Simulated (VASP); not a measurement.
## A slab model of MgSe (001), 3 units

How does MgSe (001), 3 units behave as a surface?

Program: VASP 6.6.1. Level of theory: PBE; plane waves and PAW (Mg, Se). Results are calculated unless marked as measured.

Report form: the programs' logs are mostly left out.

**1. Starting point**

The cell holds 6 atoms: 3 Mg and 3 Se. Its edges and angles: a = 3.861 Å, b = 3.861 Å, c = 23.460 Å, α = 90.0°, β = 90.0°, γ = 90.0°. It derives from MgSe (rocksalt MgSe). Vacuum lies along c.

As a file:

```cif
data_structure
_symmetry_space_group_name_H-M 'P 1'
_symmetry_Int_Tables_number 1
_cell_length_a 3.8608
_cell_length_b 3.8608
_cell_length_c 23.4600
_cell_angle_alpha 90.000
_cell_angle_beta 90.000
_cell_angle_gamma 90.000
_cell_volume 349.69
loop_
_atom_site_label
_atom_site_type_symbol
_atom_site_fract_x
_atom_site_fract_y
_atom_site_fract_z
_atom_site_occupancy
Mg1 Mg 0.50000 0.50000 0.38363 1
Mg2 Mg 0.00000 0.00000 0.50000 1
Mg3 Mg 0.50000 0.50000 0.61637 1
Se4 Se 0.00000 0.00000 0.38363 1
Se5 Se 0.50000 0.50000 0.50000 1
Se6 Se 0.00000 0.00000 0.61637 1
```

**2. Surface relaxation**

All atoms relax at the fixed cell.

File INCAR:

```
SYSTEM = MgSe
PREC = Normal
ENCUT = 300
EDIFF = 1E-05
NELM = 120
ISMEAR = 0
SIGMA = 0.05
LREAL = .FALSE.
ALGO = Fast
GGA = PE
NBANDS = 18
LORBIT = 11
LWAVE = .FALSE.
LCHARG = .FALSE.
KPAR = 2
IBRION = 2
NSW = 40
ISIF = 2
EDIFFG = -0.03
POTIM = 0.4
MAXMIX = 40
IDIPOL = 3
LDIPOL = .TRUE.
DIPOL = 0.5 0.5 0.5
```

File POSCAR:

```
MgSe
1.0
    3.8608030300      0.0000000000      0.0000000000
    0.0000000000      3.8608030300      0.0000000000
    0.0000000000      0.0000000000     23.4600000000
Mg Se
3 3
Direct
    0.5000000000      0.5000000000      0.3836317136
    0.0000000000      0.0000000000      0.5000000000
    0.5000000000      0.5000000000      0.6163682864
    0.0000000000      0.0000000000      0.3836317136
    0.5000000000      0.5000000000      0.5000000000
    0.0000000000      0.0000000000      0.6163682864
```

File KPOINTS:

```
Automatic mesh
0
Gamma
8 8 1
0 0 0
```

Potentials, in the order of the species: Mg and Se (PBE family, release 64).

Launch:

```
$ mpirun -np 2 vasp_std
```

Run time: 15 s. Hardware: 2 MPI ranks of Intel Xeon 6975P-C (Granite Rapids), shared host; peak memory 0.36 GiB; 28 s of CPU time.

The gap is read on the k-mesh alone, so it is an upper bound where the band edges lie off the mesh. The run keeps the 16 symmetry operations of its start, so it cannot find a distortion of lower symmetry.

Relaxation path:

```csv
step,energy less that of the first step (eV),largest force (eV/Å)
1,0.0000,0.5828
2,-0.0429,0.4567
3,-0.1135,0.1110
4,-0.1176,0.0150
```

The atoms that moved most (Å):

```csv
atom,dx,dy,dz,length
Se6,0.000,0.000,0.111,0.111
Se4,0.000,0.000,-0.111,0.111
Mg1,0.000,0.000,0.100,0.100
Mg3,0.000,0.000,-0.100,0.100
```

The relaxed structure:

```
Mg Se
1.0
     3.86080    0.00000    0.00000
     0.00000    3.86080    0.00000
     0.00000    0.00000   23.46000
Mg Se
3 3
Direct
  0.50000 0.50000 0.38791
  0.00000 0.00000 0.50000
  0.50000 0.50000 0.61209
  0.00000 0.00000 0.37890
  0.50000 0.50000 0.50000
  0.00000 0.00000 0.62110
```

This step gave:

* electronic cycles: 38
* electrons: 24
* free energy (TOTEN): -21.87 eV
* Fermi energy: -2.183 eV
* labelled metallic, from the levels on this mesh: no
* dipole moment: 0, 0, 0 e·Å
* gap on the k-mesh: 1.853 eV
* least direct gap on the k-mesh: 2.288 eV

The run ended after 4 ionic steps, 0.118 eV below its first step, once the forces on the free atoms met EDIFFG = -0.03.

Only the dipole across the slab is computed (IDIPOL = 3); zeros along the plane are no results.

**3. Potential and states of the slab**

A static run writes the electrostatic potential without exchange and correlation (LVHAR), which is flat in the vacuum and gives the level to count from. The dipole correction cancels the field that unlike faces would set up across the vacuum.

File INCAR:

```
SYSTEM = MgSe
PREC = Normal
ENCUT = 300
EDIFF = 1E-06
NELM = 120
ISMEAR = 0
SIGMA = 0.05
LREAL = .FALSE.
ALGO = Fast
GGA = PE
NBANDS = 28
LORBIT = 11
LWAVE = .FALSE.
LCHARG = .TRUE.
IDIPOL = 3
LDIPOL = .TRUE.
DIPOL = 0.5 0.5 0.5
LVHAR = .TRUE.
LVACPOTAV = .TRUE.
LELF = .TRUE.
NEDOS = 1500
```

File POSCAR:

```
MgSe
1.0
    3.8608030300      0.0000000000      0.0000000000
    0.0000000000      3.8608030300      0.0000000000
    0.0000000000      0.0000000000     23.4600000000
Mg Se
3 3
Direct
    0.5000000000      0.5000000000      0.3879121663
    0.0000000000      0.0000000000      0.5000000000
    0.5000000000      0.5000000000      0.6120878337
    0.0000000000      0.0000000000      0.3789018208
    0.5000000000      0.5000000000      0.5000000000
    0.0000000000      0.0000000000      0.6210981792
```

KPOINTS is that of step 2.

File KPOINTS_OPT:

```
Line mode
14
Line-mode
Reciprocal
  0.50000000   0.50000000   0.00000000 M
  0.00000000   0.00000000   0.00000000 GAMMA

  0.00000000   0.00000000   0.00000000 GAMMA
  0.00000000   0.50000000   0.00000000 X

  0.00000000   0.50000000   0.00000000 X
  0.50000000   0.50000000   0.00000000 M
```

Launch:

```
$ mpirun -np 2 vasp_std
```

It took 25 s on 2 MPI ranks; peak memory 0.33 GiB.

Numbers from this step:

```yaml
electronic_cycles: 21
fermi_energy: -2.230 eV
least_gap_on_mesh_and_path: 1.850 eV
least_direct_gap_on_mesh_and_path: 2.288 eV
vacuum_levels: 2.947, 2.947 eV
ionisation_potentials_of_the_upper_and_lower_face: 5.398, 5.398 eV
electron_affinities_of_the_upper_and_lower_face: 3.548, 3.548 eV
```

The electronic bands at the labelled points (eV, zero at the valence-band top; v1 is the highest filled band, c1 the lowest empty one):

```csv
point,v4,v3,v2,v1,c1,c2,c3,c4
M,-2.04,-2.04,-1.16,-0.60,1.85,2.77,3.30,4.83
0.54 of the way,-1.73,-1.12,-0.48,-0.32,4.26,4.58,4.96,5.54
Γ,-0.50,-0.50,-0.06,-0.06,2.23,2.94,3.27,4.52
0.46 of the way,-0.81,-0.32,-0.29,-0.01,3.59,3.70,4.03,5.27
X,-0.56,-0.36,-0.07,-0.05,3.97,4.51,4.93,5.33
0.46 of the way,-1.54,-1.47,-0.99,-0.40,3.61,3.70,4.19,4.95
M,-2.04,-2.04,-1.16,-0.60,1.85,2.77,3.30,4.83
```

Of the projections kept (Mg, Se), the largest for each band there; the rest of the weight can lie on other orbitals:

```csv
point,v4,v3,v2,v1,c1,c2,c3,c4
M,Se 0.92,Se 0.92,Se 0.83,Se 0.96,Mg 0.81,Mg 0.66,Se 0.52,Se 0.70
Γ,Se 0.94,Se 0.94,Se 0.96,Se 0.96,Mg 0.54,Mg 0.60,Se 0.62,Se 0.65
X,Se 0.97,Se 0.98,Se 0.97,Se 0.97,Se 0.57,Se 0.71,Se 0.63,Se 0.54
M,Se 0.92,Se 0.92,Se 0.83,Se 0.96,Mg 0.81,Mg 0.66,Se 0.52,Se 0.70
```

The density of states has structure finer than the step of the table below, so its rows give means over 1 eV, whole bins alone (the curve runs from -12.0 to 9.84 eV). Peaks (eV: height): total -11.2: 12.2, 5.1: 11.9, 6.9: 12.3, 8.3: 14.2; Mg s 3.5: 0.901, 3.7: 0.686, 4.3: 0.759, 5.1: 0.763; Mg p 5.5: 0.613, 6.9: 0.758, 7.6: 0.898, 8.3: 0.952; Se s -11.9: 2.60, -11.8: 2.84, -11.6: 2.58, -11.2: 8.55; Se p -1.9: 3.16, -0.7: 5.03, -0.4: 5.08, 0.0: 3.04.

Density of states against energy, zero at the valence-band top; means over each step; values in states/eV/cell:

```csv
energy (eV),total,Mg s,Mg p,Se s,Se p,Se d
-11,3.79,0.00987,0.0149,2.67,0.00350,3.8e-4
-10,0,0,0,0,0,0
-9,0,0,0,0,0,0
-8,0,0,0,0,0,0
-7,0,0,0,0,0,0
-6,0,0,0,0,0,0
-5,0,0,0,0,0,0
-4,2.71,0.158,0.0352,0.0361,0.839,0.00282
-3,2.51,0.112,0.0461,0.0453,0.822,0.00359
-2,4.30,0.0876,0.105,0.0374,1.68,0.00954
-1,5.53,0.0387,0.100,0.0302,2.53,0.0113
0,2.92,0.00304,0.0304,0.00311,1.53,0.00219
1,0,0,0,0,0,0
2,0.185,0.0453,0.00186,0.00737,0.00348,0.00776
3,1.10,0.195,0.0298,0.0428,0.0837,0.0427
4,3.57,0.355,0.148,0.145,0.273,0.127
5,4.34,0.254,0.177,0.130,0.302,0.212
6,4.53,0.104,0.208,0.0776,0.264,0.226
7,6.41,0.0904,0.339,0.0538,0.359,0.360
8,7.61,0.0687,0.405,0.0677,0.542,0.437
9,3.46,0.0568,0.150,0.0171,0.372,0.173
```

Zero at the Fermi level. Table of planar average of the electrostatic potential by height:

```csv
height (Å),planar average of the electrostatic potential (eV)
0.0,5.18
0.5,5.18
1.0,5.18
1.5,5.18
2.0,5.18
2.5,5.18
3.0,5.18
3.5,5.18
4.0,5.18
4.5,5.18
5.0,5.18
5.5,5.17
6.0,5.16
6.5,5.11
7.0,4.93
7.5,4.21
8.0,1.47
8.5,-6.57
9.0,-9.57
9.5,-5.24
10.0,1.57
10.5,2.58
11.0,-2.04
11.5,-9.28
12.0,-8.98
12.5,-1.34
13.0,2.69
13.5,1.31
14.0,-5.90
14.5,-9.53
15.0,-6.04
15.5,1.89
16.0,4.31
16.5,4.96
17.0,5.12
17.5,5.16
18.0,5.17
18.5,5.18
19.0,5.18
19.5,5.18
20.0,5.18
20.5,5.18
21.0,5.18
21.5,5.18
22.0,5.18
22.5,5.18
23.0,5.18
```

Density of states in the PAW spheres, an atom over height of the layer and energy from the Fermi level.

Ten even steps from '0' (0.00 states/eV) to '9' (1.58 states/eV), each cell a mean:
```
00000
00000
50105
90309
40104
40204
30203
30103
10001
00000
20202
10301
00100
00000
00000
00000
00000
00000
00000
00000
00000
00000
```
Columns: height of the layer (Å) from 8.9 to 14.6 (not evenly spaced); rows upwards: energy from the Fermi level (eV) from -7.9 to 0.5.

ELF in the ca plane at fractional y = 0.000, with atoms of Mg and Se within 0.2 Å of it. It is the smooth field of the valence electrons, not physical close to the nuclei.

Ten even steps from '0' (0.00) to '9' (0.87), each cell a mean:
```
00000000000000424689987899840000379997799974
00000000000003013579999998520000257999999853
00000000000000001357899874211111114789987632
00000000000000000123455431001111001345543210
00000000000000000000111110000111000011111000
00000000000000000012333321001111000133332100
00000000000000001246788753101111012578876421
00000000000000012478999987411000136899999753
00000000000000213689988999730000378998899864
00000000000000624689975899851000489985699974
```
Columns run along c (16.0 Å, from fractional 0.04 to 0.72 of the cell), rows up along a (3.9 Å). Atoms in or near the plane, at fractional coordinates: Mg at (0.50, 0.00), Se at (0.38, 0.00), Se at (0.62, 0.00).

Electrostatic potential energy in the ca plane at fractional y = 0.000, with atoms of Mg and Se within 0.2 Å of it. With pseudopotentials it is smooth inside the atoms' cores, unlike the true potential.

Ten even steps from '0' (-45 eV) to '9' (3 eV), each cell a mean:
```
99999999999999999997111058875335788501017999
99999999999999999998511489986556899841158999
99999999999999999999988899998888999988899999
99999999999999999999999999999999999999999999
99999999999999999999999999999999999999999999
99999999999999999999999999999999999999999999
99999999999999999999999999999889999999999999
99999999999999999999855789987777899875589999
99999999999999999998200179975445799610038999
99999999999999999996024048874334788404206999
```
Columns run along c (16.0 Å, from fractional 0.04 to 0.72 of the cell; values clipped at the 3rd and 97th percentile), rows up along a (3.9 Å). Atoms in or near the plane, at fractional coordinates: Mg at (0.50, 0.00), Se at (0.38, 0.00), Se at (0.62, 0.00).

Valence density in the ca plane at fractional y = 0.000, with atoms of Mg and Se within 0.2 Å of it. It is the smooth field of the valence electrons, not physical close to the nuclei.

Ten even steps from '0' (-0.02 e/Å³) to '9' (0.80 e/Å³), each cell a mean:
```
00000000000000000026954984210000124894596200
00000000000000000014899852110000112589974100
00000000000000000012355421101111011245532100
00000000000000000001122110001111000112211000
00000000000000000000111100001111000011100000
00000000000000000000111110001111000111110000
00000000000000000001233211001111001123321000
00000000000000000013588632110000112468852100
00000000000000000025998973110000113798995200
00000000000000000127920884210000124980296200
```
Columns run along c (16.0 Å, from fractional 0.04 to 0.72 of the cell), rows up along a (3.9 Å). Atoms in or near the plane, at fractional coordinates: Mg at (0.50, 0.00), Se at (0.38, 0.00), Se at (0.62, 0.00).

The density of states holds every band computed, so its fall toward the upper end of the range is no gap.

The map of layer states is cut here 0.5 eV above the Fermi level, so it leaves out the states above that.

The vacuum level lies 5.40 eV above the highest filled level at the upper face; both faces agree, as the slab has next to no dipole.

The program found no field-free point at its default tolerance, but its printed level agrees with the flat part of the planar average.

**4. The slab in a field, field -0.1**

A field across the slab, with the atoms held, gives the electronic response: the dipole changes linearly with the field, and the energy has a linear term from the slab's own dipole and a quadratic one from its polarisability.

File INCAR:

```
SYSTEM = MgSe
PREC = Normal
ENCUT = 300
EDIFF = 1E-06
NELM = 120
ISMEAR = 0
SIGMA = 0.05
LREAL = .FALSE.
ALGO = Fast
GGA = PE
NBANDS = 18
LORBIT = 11
LWAVE = .FALSE.
LCHARG = .FALSE.
KPAR = 2
IDIPOL = 3
LDIPOL = .TRUE.
DIPOL = 0.5 0.5 0.5
EFIELD = -0.1
LVHAR = .TRUE.
```

POSCAR is that of step 3.

KPOINTS is that of step 3.

Launch:

```
$ mpirun -np 2 vasp_std
```

It took 9.2 s on 2 MPI ranks; peak memory 0.34 GiB; 17 s of CPU time.

This step gave:

* electronic cycles: 23
* Fermi energy: -2.178 eV
* dipole moment: 0, 0, -0.06265 e·Å
* gap on the k-mesh: 1.846 eV
* least direct gap on the k-mesh: 2.283 eV

Zero at the Fermi level. Table of planar average of the electrostatic potential by height:

height (Å), planar average of the electrostatic potential (eV) and a bar from the least value:
```
      0.0       5.13 #############################
      0.5       4.38 ###########################
      1.0       4.43 ###########################
      1.5       4.48 ###########################
      2.0       4.53 ###########################
      2.5       4.58 ############################
      3.0       4.63 ############################
      3.5       4.68 ############################
      4.0       4.73 ############################
      4.5       4.78 ############################
      5.0       4.83 ############################
      5.5       4.88 ############################
      6.0       4.92 ############################
      6.5       4.92 ############################
      7.0       4.77 ############################
      7.5       4.09 ###########################
      8.0       1.36 #####################
      8.5      -6.67 ######
      9.0      -9.66 
      9.5      -5.33 ########
     10.0       1.49 ######################
     10.5       2.51 ########################
     11.0      -2.10 ###############
     11.5      -9.34 #
     12.0      -9.03 #
     12.5      -1.38 ################
     13.0       2.66 ########################
     13.5       1.28 #####################
     14.0      -5.92 #######
     14.5      -9.54 
     15.0      -6.06 #######
     15.5       1.89 ######################
     16.0       4.33 ###########################
     16.5       5.01 ############################
     17.0       5.22 #############################
     17.5       5.31 #############################
     18.0       5.37 #############################
     18.5       5.42 #############################
     19.0       5.47 #############################
     19.5       5.52 #############################
     20.0       5.57 #############################
     20.5       5.62 ##############################
     21.0       5.67 ##############################
     21.5       5.72 ##############################
     22.0       5.77 ##############################
     22.5       5.82 ##############################
     23.0       5.87 ##############################
```

VASP counts the dipole in electrons times Å, so a positive number points the physical dipole along −c. A positive EFIELD is likewise a physical field along −c.

Energy at zero smearing: -21.86828 eV.

**5. The slab in a field, field 0.1**

INCAR, as its differences from that of step 4:

```diff
@@ -18,3 +18,3 @@
 DIPOL = 0.5 0.5 0.5
-EFIELD = -0.1
+EFIELD = 0.1
 LVHAR = .TRUE.
```

POSCAR is that of step 4.

KPOINTS is that of step 4.

Launch:

```
$ mpirun -np 2 vasp_std
```

It took 10 s on 2 MPI ranks; peak memory 0.33 GiB.

This step gave:

```yaml
fermi_energy: -2.182 eV
dipole_moment: 0, 0, 0.06264 e·Å
```

Zero at the Fermi level. Planar average of the electrostatic potential against height:

height (Å), planar average of the electrostatic potential (eV) and a bar from the least value:
```
      0.0       5.13 #############################
      0.5       5.87 ##############################
      1.0       5.82 ##############################
      1.5       5.77 ##############################
      2.0       5.72 ##############################
      2.5       5.67 ##############################
      3.0       5.62 ##############################
      3.5       5.57 #############################
      4.0       5.52 #############################
      4.5       5.47 #############################
      5.0       5.42 #############################
      5.5       5.37 #############################
      6.0       5.31 #############################
      6.5       5.21 #############################
      7.0       4.99 ############################
      7.5       4.23 ###########################
      8.0       1.47 #####################
      8.5      -6.58 ######
      9.0      -9.58 
      9.5      -5.26 ########
     10.0       1.55 ######################
     10.5       2.55 ########################
     11.0      -2.08 ###############
     11.5      -9.33 #
     12.0      -9.03 #
     12.5      -1.39 ################
     13.0       2.62 ########################
     13.5       1.23 #####################
     14.0      -5.98 #######
     14.5      -9.61 
     15.0      -6.14 #######
     15.5       1.79 ######################
     16.0       4.19 ###########################
     16.5       4.80 ############################
     17.0       4.92 ############################
     17.5       4.92 ############################
     18.0       4.88 ############################
     18.5       4.83 ############################
     19.0       4.78 ############################
     19.5       4.73 ############################
     20.0       4.68 ############################
     20.5       4.63 ############################
     21.0       4.58 ############################
     21.5       4.53 ###########################
     22.0       4.48 ###########################
     22.5       4.43 ###########################
     23.0       4.39 ###########################
```

Energy at zero smearing: -21.86828 eV.

**6. Putting the energies together**

This step: slab, PBE; plane waves and PAW (VASP 6.6.1).

No new run; the numbers come from the runs before.

Numbers from this step:

```
polarisability per area of the slab or monolayer : 0.6052 Å
ionisation potential at the upper face           : 5.398 eV
```

VASP counts both for electrons: a positive EFIELD is a field along -c, and a positive dipole, in electrons times A, points along -c. Field, by row:

```csv
EFIELD (eV/Å),dipole along z (e Å),energy change (eV)
-0.1,-0.06265,-0.003132
0,0,0
0.1,0.06264,-0.003132
```

The polarisability is the slope of the dipole against the field, as a volume for each unit of area.

**7. Outcome**

- ionisation potential of the slab: 5.40 eV
- polarisability per area of the slab or monolayer: 0.605 Å

The ionisation potential is 5.40 eV at both faces. The atom that ends on top (Se) moved outwards by 0.11 Å, counted from the mean of all atoms. Semilocal band edges put the ionisation potential too low and the gap too small. The cell in the plane was kept as given and was not relaxed here. The slab has a gap, so the level below the vacuum is counted from the highest filled level.

[Lines on the potential files, build, host, timing and source positions are cut from VASP's logs without a mark.]

[Logs are printed without paths, hosts, clocks, repeated set-up lines and the standing remarks that a program may print on its own settings, such as how far it seeks lower states.]

[Hosts, paths, dates, database ids (printed as entryN), source tags and the programs' standing remarks are cut or masked in the printed files.]

[In band tables of VASP the shares of atoms and orbitals are scaled to a sum of 1 inside the atoms' spheres.]

[Runs that stopped without an error message from VASP are left out.]
